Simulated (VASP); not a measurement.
# MnIr3 in VASP: a series of runs

MnIr3 is run at these levels: PBEsol; tasks: single point.

All numbers are computed with VASP 6.6.1; they aren't measurements. Logs are shortened: lines on timing, memory, paths and dates and some standing lists are left out, and cuts for length are marked.

**1. The cell of the first run**

The cell holds a slab with vacuum, 4 atoms: a = 2.709 Å, b = 2.709 Å, c = 20.427 Å, α = 90.00°, β = 90.00°, γ = 120.00°.

**2. Single point, PBEsol, collinear spin, ferromagnetic start**

INCAR reads:

```
SYSTEM = MnIr3
PREC = Accurate
ENCUT = 520
EDIFF = 1E-6
ISMEAR = -1
SIGMA = 0.05
LREAL = .FALSE.
LASPH = .TRUE.
NELM = 150
ALGO = Normal
ISIF = 2
LWAVE = .FALSE.
LCHARG = .FALSE.
ISPIN = 2
MAGMOM = 0 0 0 3.5
LORBIT = 11
LMAXMIX = 4
GGA = PS
NBANDS = 32
```

KPOINTS reads:

```
regular mesh
0
G
  10 10 1
  0 0 0
```

POSCAR reads:

```
MnIr3
1.0
    2.7090675909      0.0000000000      0.0000000000
   -1.3545337955      2.3461213543      0.0000000000
    0.0000000000      0.0000000000     20.4270740000
Ir Mn
3 1
Direct
    0.0000000000      0.0000000000      0.3464288895
    0.6666666667      0.3333333333      0.4543214211
    0.0000000000      0.0000000000      0.6502185384
    0.3333333333      0.6666666667      0.5541401510
```

Potentials or basis: VASP PAW PBE potentials, release 64 (Ir, Mn_pv).

Command:

```
> cat potpaw_PBE.64/Ir/POTCAR potpaw_PBE.64/Mn_pv/POTCAR > POTCAR
> mpirun -np 1 vasp_std > vasp.out
```

OUTCAR:

```text
SYSTEM = MnIr3
   PREC = Accurate
   ENCUT = 520
   EDIFF = 1E-6
   ISMEAR = -1
   LREAL = .FALSE.
   LASPH = .TRUE.
   NELM = 150
   ISIF = 2
   ISPIN = 2
   LORBIT = 11
   GGA = PS

 ion  position               nearest neighbor table
   1  0.000  0.000  0.346-   2 2.70   2 2.70   2 2.70
   2  0.667  0.333  0.454-   4 2.57   4 2.57   4 2.57   1 2.70   1 2.70   1 2.70
   3  0.000  0.000  0.650-   4 2.51   4 2.51   4 2.51
   4  0.333  0.667  0.554-   3 2.51   3 2.51   3 2.51   2 2.57   2 2.57   2 2.57

  LATTYP: Found a hexagonal cell.
 ALAT       =     2.7090675909
 C/A-ratio  =     7.5402600026

  Lattice vectors:

 A1 = (   2.7090675909,   0.0000000000,   0.0000000000)
 A2 = (  -1.3545337955,   2.3461213543,   0.0000000000)
 A3 = (   0.0000000000,   0.0000000000,  20.4270740000)

Analysis of symmetry for initial positions (statically):
=====================================================================
 Subroutine PRICEL returns:
 Original cell was already a primitive cell.

 Routine SETGRP: Setting up the symmetry group for a
 hexagonal supercell.

 Subroutine GETGRP returns: Found  6 space group operations
 (whereof  6 operations were pure point group operations)
 out of a pool of 24 trial point group operations.

The static configuration has the point symmetry C_3v.

Analysis of symmetry for dynamics (positions and initial velocities):
=====================================================================
 Subroutine PRICEL returns:
 Original cell was already a primitive cell.

 Routine SETGRP: Setting up the symmetry group for a
 hexagonal supercell.

 Subroutine GETGRP returns: Found  6 space group operations
 (whereof  6 operations were pure point group operations)
 out of a pool of 24 trial point group operations.

The dynamic configuration has the point symmetry C_3v.

Analysis of structural, dynamic, and magnetic symmetry:
=====================================================================
 Subroutine PRICEL returns:
 Original cell was already a primitive cell.

 Routine SETGRP: Setting up the symmetry group for a
 hexagonal supercell.

 Subroutine GETGRP returns: Found  6 space group operations
 (whereof  6 operations were pure point group operations)
 out of a pool of 24 trial point group operations.

The overall configuration has the point symmetry C_3v.

[... 113 lines left out ...]
  Fermi-wavevector in a.u.,A,eV,Ry     =   1.105697  2.089464 16.634008  1.222565
  Thomas-Fermi vector in A             =   2.242187
   LORBIT       =     11    0 simple, 1 ext, 2 COOP (PROOUT), +10 PAW based schemes
   GGA     = PS    functional components
   LHFCALC =     F    Hartree Fock is set to
   AEXX    =    0.0000 exact exchange contribution
   IVDW    =     0    specifies the selected vdW correction
   LEPSILON=     F    determine dielectric tensor
   LRPA    =     F    only Hartree local field effects (RPA)
 spin polarized calculation
  energy-cutoff  :      520.00
  volume of cell :      129.83
 maximum number of plane-waves:      3533
   NGX = 11   NGY = 11   NGZ = 75

 number of electron      39.9999994 magnetization       1.3772512

 Free energy of the ion-electron system (eV)
  ---------------------------------------------------
  ext. energy  EPLUGINS =         0.00000000
  ---------------------------------------------------
  free energy    TOTEN  =       -37.48908945 eV

  energy without entropy =      -37.45249398  energy(sigma->0) =      -37.47079172

 E-fermi :   0.9266     XC(G=0):  -6.7541

 val. band max:        0.9228638880   @ k =   0.2000   0.1000   0.0000
 cond. band min:       0.9297467590   @ k =   0.3000   0.0000   0.0000
 fundamental gap:      0.0068828710
 Fermi energy:         0.9265899391

 spin component 1

 k-point     1 :       0.0000    0.0000    0.0000
  band No.  band energies     occupation
      1     -47.9569      1.00000
      2     -47.8020      1.00000
      3     -47.8020      1.00000
      4      -8.9932      1.00000
      5      -7.6130      1.00000
      6      -6.7887      1.00000
[... 479 lines left out ...]
     31       9.8373      0.00000
     32      10.6408      0.00000
 Fermi energy:         0.9265899391

 spin component 2

 k-point     1 :       0.0000    0.0000    0.0000
  band No.  band energies     occupation
      1     -46.4210      1.00000
      2     -45.9842      1.00000
      3     -45.9842      1.00000
      4      -8.9700      1.00000
      5      -7.5570      1.00000
      6      -6.8305      1.00000
[... 479 lines left out ...]
     31       9.9111      0.00000
     32      10.8214      0.00000

------------------------ aborting loop because EDIFF is reached ----------------------------------------

  FORCE on cell =-STRESS in cart. coord.  units (eV):
  Direction    XX          YY          ZZ          XY          YZ          ZX
  --------------------------------------------------------------------------------------
  -------------------------------------------------------------------------------------
  Total       -6.2391944     -6.2391944      0.2023931      0.0000000      0.0000000      0.0000000
  in kB      -76.9950181    -76.9950181      2.4976399      0.0000000      0.0000000      0.0000000
  external PRESSURE =     -50.4974655 kB  Pullay stress =       0.0000000 kB

 VOLUME and BASIS-vectors are now :
 -----------------------------------------------------------------------------
  energy-cutoff  :      520.00
  volume of cell :      129.83
      direct lattice vectors                 reciprocal lattice vectors
     2.709067591  0.000000000  0.000000000     0.369130694  0.213117706  0.000000000
    -1.354533796  2.346121354  0.000000000     0.000000000  0.426235411  0.000000000
     0.000000000  0.000000000 20.427074000     0.000000000  0.000000000  0.048954637

 POSITION                                       TOTAL-FORCE (eV/Angst)
 -----------------------------------------------------------------------------------
      0.00000      0.00000      7.07653        -0.000000      0.000000     -0.060584
      1.35453      0.78204      9.28046        -0.000000     -0.000000      0.022600
      0.00000      0.00000     13.28206        -0.000000     -0.000000      0.008411
     -0.00000      1.56408     11.31946         0.000000     -0.000000      0.029572
 -----------------------------------------------------------------------------------
    total drift:                                0.000000      0.000001      0.000630

  FREE ENERGIE OF THE ION-ELECTRON SYSTEM (eV)
  ---------------------------------------------------
  free  energy   TOTEN  =       -37.4890894503 eV

  energy  without entropy=      -37.4524939809  energy(sigma->0) =      -37.47079172

 total charge

# of ion       s       p       d       tot
------------------------------------------
    1        0.675   0.581   6.909   8.166
    2        0.699   0.753   6.968   8.420
    3        0.722   0.590   6.957   8.269
    4        0.364   6.364   5.088  11.816
--------------------------------------------------
tot          2.460   8.288  25.922  36.670

 magnetization (x)

# of ion       s       p       d       tot
------------------------------------------
    1       -0.006  -0.001  -0.181  -0.188
    2       -0.005  -0.006  -0.075  -0.086
    3       -0.006   0.008  -0.022  -0.020
    4        0.003   0.009   1.598   1.610
--------------------------------------------------
tot         -0.014   0.009   1.321   1.316
```

OSZICAR:

```text
N       E                     dE             d eps       ncg     rms          rms(c)
DAV:   1     0.375734611508E+03    0.37573E+03   -0.19741E+04  2016   0.116E+03
DAV:   2    -0.212369428018E+02   -0.39697E+03   -0.36355E+03  1792   0.353E+02
DAV:   3    -0.401873079198E+02   -0.18950E+02   -0.18080E+02  2176   0.907E+01
[... 30 lines left out ...]
DAV:  34    -0.374890793892E+02   -0.49332E-05   -0.30784E-07  1288   0.288E-03    0.911E-04
DAV:  35    -0.374890836523E+02   -0.42631E-05   -0.96062E-08  1264   0.172E-03    0.575E-04
DAV:  36    -0.374890870924E+02   -0.34401E-05   -0.66050E-08  1296   0.103E-03    0.324E-04
DAV:  37    -0.374890886910E+02   -0.15985E-05   -0.38713E-08  1280   0.654E-04    0.274E-04
DAV:  38    -0.374890894503E+02   -0.75933E-06   -0.12978E-08  1320   0.499E-04
   1 F= -.37489089E+02 E0= -.37470792E+02  d E =-.365955E-01  mag=     1.3772
```

Run time: 7.7 min. Hardware: 1 thread of Intel Xeon Platinum 8488C (Sapphire Rapids), shared host; peak memory 0.34 GiB.

What came out:

```yaml
Free_energy: -37.4891 eV
Largest_force: 0.061 eV/Å
Net_moment: 1.38 μB per cell
Site_moments: Ir -0.19, -0.09, -0.02; Mn +1.61 μB
Valence_electrons_inside_the_program's_atomic_spheres: Ir 8.17, 8.42, 8.27; Mn 11.82
```

Forces in eV/Å, atoms in the order of the input:
```
Ir   0.000  0.000 -0.061
Ir   0.000  0.000  0.023
Ir   0.000  0.000  0.008
Mn   0.000  0.000  0.030
```

Caveat: the PAW data sets were made with another functional, which shifts forces and pressure a little; spin-orbit coupling is left out, which moves the levels of the heavy elements.

**3. Single point, PBEsol, collinear spin, ferromagnetic start**

INCAR reads:

```
SYSTEM = MnIr3
  ALGO = Normal
  EDIFF = 1E-6
  ENCUT = 520
  GGA = PS
  ISIF = 2
  ISMEAR = -1
  ISPIN = 2
  LASPH = .True.
  LCHARG = .False.
  LMAXMIX = 4
  LORBIT = 11
  LREAL = .False.
  LWAVE = .False.
  MAGMOM = 0 0 0 3.5
  NBANDS = 32
  NELM = 150
  PREC = Accurate
  SIGMA = 0.05
```

KPOINTS reads:

```
k-points
0
Gamma
  14 14 1
  0 0 0
```

POSCAR reads:

```
MnIr3
1.0
    2.7090675900      0.0000000000      0.0000000000
   -1.3545338000      2.3461213500      0.0000000000
    0.0000000000      0.0000000000     20.4270740000
Ir Mn
3 1
Direct
    0.0000000000      0.0000000000      0.3461481600
    0.6666666700      0.3333333300      0.4543439100
    0.0000000000      0.0000000000      0.6506039800
    0.3333333300      0.6666666700      0.5540129500
```

Potentials or basis: VASP PAW PBE potentials, release 64 (Ir, Mn_pv).

Command:

```
> cat potpaw_PBE.64/Ir/POTCAR potpaw_PBE.64/Mn_pv/POTCAR > POTCAR
> mpirun -np 1 vasp_std > vasp.out
```

Run time: 9.3 min. Hardware: 1 thread of Intel Xeon Platinum 8488C (Sapphire Rapids), shared host; peak memory 0.39 GiB.

The run converged. Its results:

- Free energy: -37.4568 eV
- Largest force: 0.051 eV/Å
- Net moment: 1.67 μB per cell
- Site moments: Ir -0.07, -0.04, +0.03; Mn +1.67 μB
- Valence electrons inside the program's atomic spheres: Ir 8.16, 8.42, 8.26; Mn 11.81

Forces on the atoms (eV/Å):
```
Ir   0.000  0.000 -0.051
Ir   0.000  0.000  0.024
Ir   0.000  0.000  0.033
Mn   0.000  0.000 -0.005
```

Levels at points of the mesh, in eV from the Fermi level:
Spin up:
```tsv
k point	band 16	band 17	band 18	band 19	band 20	band 21	band 22	band 23	band 24	band 25
(0.00, 0.00, 0.00)	-2.23	-2.23	-1.98	-0.85	-0.85	-0.71	-0.71	-0.48	0.28	0.28
(0.50, 0.00, 0.00)	-0.34	-0.20	0.03	0.19	0.81	1.22	1.25	1.65	1.81	2.49
```
Spin down:
| k point | band 16 | band 17 | band 18 | band 19 | band 20 | band 21 |
| --- | --- | --- | --- | --- | --- | --- |
| (0.00, 0.00, 0.00) | -1.50 | -1.50 | -1.14 | -0.66 | -0.66 | -0.22 |
| (0.50, 0.00, 0.00) | -0.18 | 0.22 | 0.56 | 1.13 | 1.50 | 1.51 |

Caveat: the PAW data sets were made with another functional, which shifts forces and pressure a little; spin-orbit coupling is left out, which moves the levels of the heavy elements.
